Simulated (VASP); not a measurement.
Computed with vdW-DF2, VASP's PBE PAW potentials (set 64) (plane waves; VASP).

Input for VASP

POSCAR:
```
VN
1
    0.0000000000     2.1431521335     2.1431521335
    2.1431521335     0.0000000000     2.1431521335
    2.1431521335     2.1431521335     0.0000000000
V N
1 1
Direct
  0.0000000000   0.0000000000   0.0000000000
  0.5000000000   0.5000000000   0.5000000000
```

### KPOINTS
```
Automatic mesh
0
Gamma
15 15 15
0 0 0
```

**INCAR**
```
# general
SYSTEM    =  VN
PREC      =  Accurate
ENCUT     =  520
LREAL     =  .FALSE.
LASPH     =  .TRUE.

# electronic loop
EDIFF     =  1E-7
NELM      =  100
ALGO      =  Normal
LMAXMIX   =  4

# smearing
ISMEAR    =  1
SIGMA     =  0.1

# functional
GGA       =  ML
LUSE_VDW  =  .TRUE.
AGGAC     =  0.0
ZAB_VDW   =  -1.8867

# ions
ISIF      =  2

# output
LWAVE     =  .FALSE.
LCHARG    =  .FALSE.
```

POTCAR, in this order: V_sv N (PBE.64 set). Program: vasp_std.

Problem. Predict the energy per atom (σ→0), pressure, band gap (on the k-mesh).

Solution. 
The energy per atom (σ→0) is -6.828 eV/atom, the band gap (on the k-mesh) is none (metal, semimetal or under 0.01 eV) and the pressure is -13.85 GPa.

File OSZICAR:
```
...
DAV:  12    -0.136566227745E+02   -0.19157E-03   -0.77292E-03  3349   0.126E+00    0.310E-01
DAV:  13    -0.136559473860E+02    0.67539E-03   -0.17011E-03  3504   0.564E-01    0.512E-02
DAV:  14    -0.136559397481E+02    0.76379E-05   -0.98720E-05  3190   0.110E-01    0.190E-02
DAV:  15    -0.136559426374E+02   -0.28893E-05   -0.32693E-05  3275   0.749E-02    0.220E-02
DAV:  16    -0.136559403022E+02    0.23352E-05   -0.72167E-06  3120   0.406E-02    0.201E-03
DAV:  17    -0.136559404975E+02   -0.19531E-06   -0.85889E-07  3130   0.893E-03    0.111E-03
DAV:  18    -0.136559405262E+02   -0.28671E-07   -0.29898E-08  1560   0.194E-03
   1 F= -.13655941E+02 E0= -.13655679E+02  d E =-.783217E-03
```

The compound is VN in the rock salt structure, which distorts at low temperature. This cell is one point of a volume scan, at 1.06 of the reference volume. The run is not spin-polarised, so no magnetic state was tried. VASP warned that the highest band is occupied, so more bands are needed.
